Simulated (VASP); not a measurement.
# Cs3MgF6: cell size against the level of theory, part 2 of 6

How much does the cell of Cs3MgF6 depend on the functional? The cell is invented: it takes the structure of a Materials Project entry for Cs2NaMgF6 (space group 225 there), with some of its atoms replaced by other elements, volume scaled by an estimate. It may not be a known or stable phase. LASPH is on for some levels and off for others; the table marks which.

VASP 6.6.1, plane waves and PAW; the level of theory is named at each step.

Still holding for the runs below: This run has no spin polarisation. Its electron count is odd, so without a moment it is a metal by construction. The k-mesh is coarse for a metal.

So far. Step 2 (Rough relaxation of the start cell): It ends with a largest force of 0.029 eV/Å and a pressure of 0.01 GPa.

### 3. Second relaxation

Level of this step: PBE; plane waves and PAW (Cs_sv, Mg, F); invented cell (VASP).

A relaxation keeps the plane waves of the cell it began with, so it is repeated from the new cell, on a basis made for it.

Contents of INCAR:

```
SYSTEM = Cs3MgF6
PREC = Normal
ENCUT = 520
EDIFF = 1E-05
NELM = 60
ISMEAR = -1
SIGMA = 0.05
LREAL = .FALSE.
ALGO = Fast
GGA = PE
NBANDS = 45
LORBIT = 11
LWAVE = .FALSE.
LCHARG = .FALSE.
KPAR = 2
NCORE = 2
IBRION = 2
NSW = 40
ISIF = 3
EDIFFG = -0.04
```

Contents of POSCAR:

```
Cs3MgF6
1.0
    0.0000000000      4.8022714615      4.8022714615
    4.8022714615      0.0000000000      4.8022714615
    4.8022714615      4.8022714615      0.0000000000
Cs Mg F
3 1 6
Direct
    0.0000000000      0.0000000000      0.0000000000
    0.2500000000      0.2500000000      0.2500000000
    0.7500000000      0.7500000000      0.7500000000
    0.5000000000      0.5000000000      0.5000000000
    0.2916728892      0.7083271108      0.7083271108
    0.2916728892      0.7083271108      0.2916728892
    0.7083271108      0.2916728892      0.7083271108
    0.7083271108      0.7083271108      0.2916728892
    0.2916728892      0.2916728892      0.7083271108
    0.7083271108      0.2916728892      0.2916728892
```

Contents of KPOINTS:

```
Automatic mesh
0
Gamma
3 3 3
0 0 0
```

PAW data sets: Cs_sv, Mg and F (PBE family, release 64).

Launch:

```bash
> mpirun -np 4 vasp_std
```

The log of the run:

```text
[... set-up lines as in an earlier step ...]
 entering main loop
       N       E                     dE             d eps       ncg     rms          rms(c)
DAV:   1     0.532342846871E+03    0.53234E+03   -0.34944E+04   360   0.140E+03
DAV:   2    -0.754895982152E+01   -0.53989E+03   -0.53287E+03   478   0.306E+02
DAV:   3    -0.462827393674E+02   -0.38734E+02   -0.38474E+02   400   0.886E+01
DAV:   4    -0.466622212431E+02   -0.37948E+00   -0.37903E+00   440   0.992E+00
DAV:   5    -0.466661543058E+02   -0.39331E-02   -0.39319E-02   422   0.948E-01    0.126E+01
RMM:   6    -0.417665762439E+02    0.48996E+01   -0.21000E+01   360   0.180E+01    0.407E+00
RMM:   7    -0.417305970478E+02    0.35979E-01   -0.17125E+00   360   0.403E+00    0.262E+00
RMM:   8    -0.416539050107E+02    0.76692E-01   -0.55865E-01   360   0.347E+00    0.454E-01
RMM:   9    -0.416705893482E+02   -0.16684E-01   -0.15841E-01   376   0.112E+00    0.305E-01
RMM:  10    -0.416732198013E+02   -0.26305E-02   -0.14595E-02   363   0.454E-01    0.983E-02
RMM:  11    -0.416740402568E+02   -0.82046E-03   -0.52552E-03   365   0.243E-01    0.337E-02
RMM:  12    -0.416741483798E+02   -0.10812E-03   -0.71627E-04   331   0.910E-02    0.210E-02
RMM:  13    -0.416741830403E+02   -0.34660E-04   -0.27653E-04   313   0.497E-02    0.498E-03
RMM:  14    -0.416741870503E+02   -0.40100E-05   -0.32890E-05   252   0.192E-02
   1 F= -.41674187E+02 E0= -.41605057E+02  d E =-.416742E+02
 curvature:   0.00 expect dE= 0.000E+00 dE for cont linesearch  0.000E+00
 trial: gam= 0.00000 g(F)=  0.229E-03 g(S)=  0.245E-02 ort = 0.000E+00 (trialstep = 0.100E+01)
 search vector abs. value=  0.268E-02
 bond charge predicted
       N       E                     dE             d eps       ncg     rms          rms(c)
DAV:   1    -0.417003033755E+02   -0.26120E-01   -0.55044E-01   393   0.395E+00    0.114E+00
RMM:   2    -0.416773917861E+02    0.22912E-01   -0.90840E-02   360   0.134E+00    0.236E-01
RMM:   3    -0.416764262201E+02    0.96557E-03   -0.87077E-03   360   0.392E-01    0.809E-02
RMM:   4    -0.416760876972E+02    0.33852E-03   -0.12490E-03   360   0.160E-01    0.295E-02
RMM:   5    -0.416760906628E+02   -0.29656E-05   -0.16731E-04   362   0.601E-02    0.143E-02
RMM:   6    -0.416760897761E+02    0.88672E-06   -0.26389E-05   239   0.215E-02
   2 F= -.41676090E+02 E0= -.41606702E+02  d E =-.190273E-02
 trial-energy change:   -0.001903  1 .order   -0.001918   -0.002676   -0.001159
 step:   1.7641(harm=  1.7641)  dis= 0.00239  next Energy=   -41.676548 (dE=-0.236E-02)
 reached required accuracy - stopping structural energy minimisation
```

It took 21 s on 4 MPI ranks of Intel Xeon Platinum 8488C (Sapphire Rapids), shared host; peak memory 0.74 GiB.

Parts of OUTCAR (step 3):

```text
  LATTYP: Found a face centered cubic cell.
 ALAT       =     9.6045429230

The static configuration has the point symmetry O_h .

 Found      4 irreducible k-points:

   ENCUT  =  520.0 eV  38.22 Ry    6.18 a.u.  12.63 12.63 12.63*2*pi/ulx,y,z

   NELECT =      71.0000    total number of electrons

 E-fermi :  -2.3049

 k-point     1 :       0.0000    0.0000    0.0000
  band No.  band energies     occupation
    ...
     32      -2.5161      1.97119
     33      -2.5161      1.97119
     34      -2.3748      1.60385
     35      -2.3748      1.60385
     36      -2.3748      1.60378
     37       4.0665      0.00000
     38       5.3655      0.00000
     39       5.3655      0.00000
     40       6.4394      0.00000
     41       6.4394      0.00000
    ...

 k-point     2 :       0.3333    0.0000    0.0000
  band No.  band energies     occupation
    ...
     32      -2.5596      1.98781
     33      -2.5596      1.98781
     34      -2.4100      1.78242
     35      -2.3756      1.60914
     36      -2.3756      1.60911
     37       5.0163      0.00000
     38       5.9667      0.00000
     39       5.9667      0.00000
     40       6.1613      0.00000
     41       6.3269      0.00000
    ...

  Total        0.1422181      0.1422181      0.1422181      0.0000000      0.0000000     -0.0000000
  in kB        1.0226174      1.0226174      1.0226174      0.0000000      0.0000000     -0.0000000
  external PRESSURE =       1.0226174 kB  Pullay stress =       0.0000000 kB

  energy-cutoff  :      520.00
  volume of cell :      222.82
      direct lattice vectors                 reciprocal lattice vectors
     0.000000000  4.811798787  4.811798787    -0.103911244  0.103911244  0.103911244
     4.811798787  0.000000000  4.811798787     0.103911244 -0.103911244  0.103911244
     4.811798787  4.811798787 -0.000000000     0.103911244  0.103911244 -0.103911244

 POSITION                                       TOTAL-FORCE (eV/Angst)
 -----------------------------------------------------------------------------------
      9.62360      4.81180      4.81180        -0.000000      0.000000      0.000000
      2.40590      2.40590      2.40590        -0.000000     -0.000000      0.000000
      7.21770      7.21770      7.21770        -0.000000     -0.000000      0.000000
      4.81180      4.81180      4.81180        -0.000000      0.000000      0.000000
      6.81530      4.81180      4.81180        -0.038433      0.000000      0.000000
      4.81180      2.80830      4.81180        -0.000000      0.038433     -0.000000
      4.81180      6.81530      4.81180        -0.000000     -0.038433      0.000000
      4.81180      4.81180      6.81530        -0.000000      0.000000     -0.038433
      4.81180      4.81180      2.80830        -0.000000      0.000000      0.038433
      2.80830      4.81180      4.81180         0.038433      0.000000     -0.000000
 -----------------------------------------------------------------------------------
    total drift:                               -0.000000     -0.000000      0.000000

  FREE ENERGIE OF THE ION-ELECTRON SYSTEM (eV)
  ---------------------------------------------------
  free  energy   TOTEN  =       -41.6760897761 eV

  energy  without entropy=      -41.5373136844  energy(sigma->0) =      -41.60670173

 total charge
# of ion       s       p       d       tot
------------------------------------------
    1        1.839   4.713   0.049   6.601
    2        1.830   4.716   0.014   6.561
    3        1.830   4.716   0.014   6.561
    4        0.127   0.156   0.076   0.359
    5        1.737   4.314   0.000   6.051
    6        1.737   4.314   0.000   6.051
    7        1.737   4.314   0.000   6.051
    8        1.737   4.314   0.000   6.051
    9        1.737   4.314   0.000   6.051
   10        1.737   4.314   0.000   6.051
--------------------------------------------------
tot         16.051  40.183   0.153  56.387

[... 5 parts as in an earlier step ...]

[... 4 further parts left out ...]
```

CONTCAR:

```
Cs3MgF6
   1.00000000000000
     0.0000000000000000    4.8117987871366665    4.8117987871366665
     4.8117987871366665    0.0000000000000000    4.8117987871366665
     4.8117987871366665    4.8117987871366665   -0.0000000000000000
  Cs              Mg              F
     3     1     6
Direct
     0.0000000000000000    1.0000000000000000    1.0000000000000000
     0.2500000000000000    0.2500000000000000    0.2500000000000000
     0.7500000000000000    0.7500000000000000    0.7500000000000000
     0.5000000000000000    0.5000000000000000    0.5000000000000000
     0.2918141165404172    0.7081858834595828    0.7081858834595828
     0.2918141165404172    0.7081858834595828    0.2918141165404172
     0.7081858834595828    0.2918141165404172    0.7081858834595828
     0.7081858834595828    0.7081858834595828    0.2918141165404172
     0.2918141165404172    0.2918141165404172    0.7081858834595828
     0.7081858834595828    0.2918141165404172    0.2918141165404172
```

The steps of the relaxation:

```
step  energy less that of the first step (eV)  largest force (eV/Å)  pressure (GPa)  volume (Å³)
   1                                   0.0000                0.0281            0.30       221.50
   2                                  -0.0019                0.0384            0.10       222.82
```

```
conventional cell, symmetrised  before  after  change
                         a (Å)   9.605  9.624  +0.2 %
                         b (Å)   9.605  9.624  +0.2 %
                         c (Å)   9.605  9.624  +0.2 %
              volume (Å³/atom)   22.15  22.28  +0.6 %
```

Final coordinates:

```xyz
10
Lattice="0.0000 4.8118 4.8118 4.8118 0.0000 4.8118 4.8118 4.8118 0.0000" Properties=species:S:1:pos:R:3 pbc="T T T"
Cs    0.0000    0.0000    0.0000
Cs    2.4059    2.4059    2.4059
Cs    7.2177    7.2177    7.2177
Mg    4.8118    4.8118    4.8118
F     6.8153    4.8118    4.8118
F     4.8118    2.8083    4.8118
F     4.8118    6.8153    4.8118
F     4.8118    4.8118    6.8153
F     4.8118    4.8118    2.8083
F     2.8083    4.8118    4.8118
```

Numbers from this step:

* free energy (TOTEN): -41.68 eV
* energy at zero smearing: -41.61 eV
* Fermi energy: -2.305 eV
* pressure: 0.1023 GPa
* SCF cycles over all ionic steps: 20

It ends with a largest force of 0.038 eV/Å and a pressure of 0.10 GPa.

[end of part 2 of 6]

[Lines on the potential files, build, host, timing and source positions are cut from VASP's logs without a mark.]

[Logs are printed without paths, hosts, clocks, repeated set-up lines and the standing remarks that a program may print on its own settings, such as how far it seeks lower states.]

[Hosts, paths, dates, database ids (printed as entryN), source tags and the programs' standing remarks are cut or masked in the printed files.]

[A measured line is paired with the nearest computed mode of its activity, which favours agreement.]

[In band tables of VASP the shares of atoms and orbitals are scaled to a sum of 1 inside the atoms' spheres.]
